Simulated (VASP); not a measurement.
```
Li3N
1.0
    1.80605    -3.12816     0.00000
    1.80605     3.12816     0.00000
    0.00000     0.00000     3.84757
Li N
3 1
Cartesian
  1.80605   1.04272   0.00000
  1.80605  -1.04272   0.00000
  0.00000   0.00000   1.92379
  0.00000   0.00000   0.00000
```

The numbers are results of PBEsol GGA, VASP's PBE PAW potentials (set 64) (plane waves; VASP 6.6.1), not measurements. Settings: 600 eV cut-off, 6×6×6 Γ-centred mesh, Gaussian smearing of 0.050 eV, potentials Li_sv N.

Each row applies one change to this cell, which was relaxed at other settings and keeps the small stress of the first row; at a fixed cut-off the stress holds a Pulay part, so it need not integrate to ΔE exactly. Stress is in GPa, positive when the cell is compressed; gaps are those on the k-mesh, and 0.00 means metallic.

```tsv
change	ΔE (meV/atom)	σxx	σyy	σzz	largest shear component, with its sign (GPa)	largest force (eV/Å)	gap (eV)
none	0.0	-0.27	-0.27	-0.11	0.00	0.000	1.08
isotropic strain of -2.0 %	8.0	3.51	3.51	3.57	0.00	0.000	1.08
atom 4 (N) moved by 0.075 Å along y	3.5	-0.12	0.12	-0.19	0.00	0.375	1.09
biaxial strain of -3.0 % in the yz plane	(withheld)	(withheld)	(withheld)	(withheld)	(withheld)	(withheld)	(withheld)
atom 4 (N) moved by -0.050 Å along z	3.5	-0.27	-0.27	0.14	0.00	0.557	1.08
atom 1 (Li) moved by 0.100 Å along x	8.0	0.16	-0.07	-0.09	1.44	0.645	0.93
atom 4 (N) moved by 0.200 Å along y	(withheld)	(withheld)	(withheld)	(withheld)	(withheld)	(withheld)	(withheld)
atom 3 (Li) moved by -0.050 Å along y	0.6	-0.26	-0.29	-0.10	0.00	0.104	1.08
uniaxial strain of -0.5 % along x with the ions relaxed	0.2	0.40	-0.11	-0.07	0.00	0.000	1.08
```

Q: What belongs in the gaps?

A: 
- biaxial strain of -3.0 % in the yz plane, ΔE (meV/atom): 10.9
- biaxial strain of -3.0 % in the yz plane, σxx: 0.61
- biaxial strain of -3.0 % in the yz plane, σyy: 4.81
- biaxial strain of -3.0 % in the yz plane, σzz: 5.34
- biaxial strain of -3.0 % in the yz plane, largest shear component, with its sign (GPa): 0.00
- biaxial strain of -3.0 % in the yz plane, largest force (eV/Å): 0.102
- biaxial strain of -3.0 % in the yz plane, gap (eV): 1.01
- atom 4 (N) moved by 0.200 Å along y, ΔE (meV/atom): 26.2
- atom 4 (N) moved by 0.200 Å along y, σxx: 0.73
- atom 4 (N) moved by 0.200 Å along y, σyy: 2.57
- atom 4 (N) moved by 0.200 Å along y, σzz: -0.68
- atom 4 (N) moved by 0.200 Å along y, largest shear component, with its sign (GPa): 0.00
- atom 4 (N) moved by 0.200 Å along y, largest force (eV/Å): 1.111
- atom 4 (N) moved by 0.200 Å along y, gap (eV): 1.15

Failed runs are left out, and for metals the shear rows, which the mesh's noise covers.

The compound is Li3N in the alpha structure.
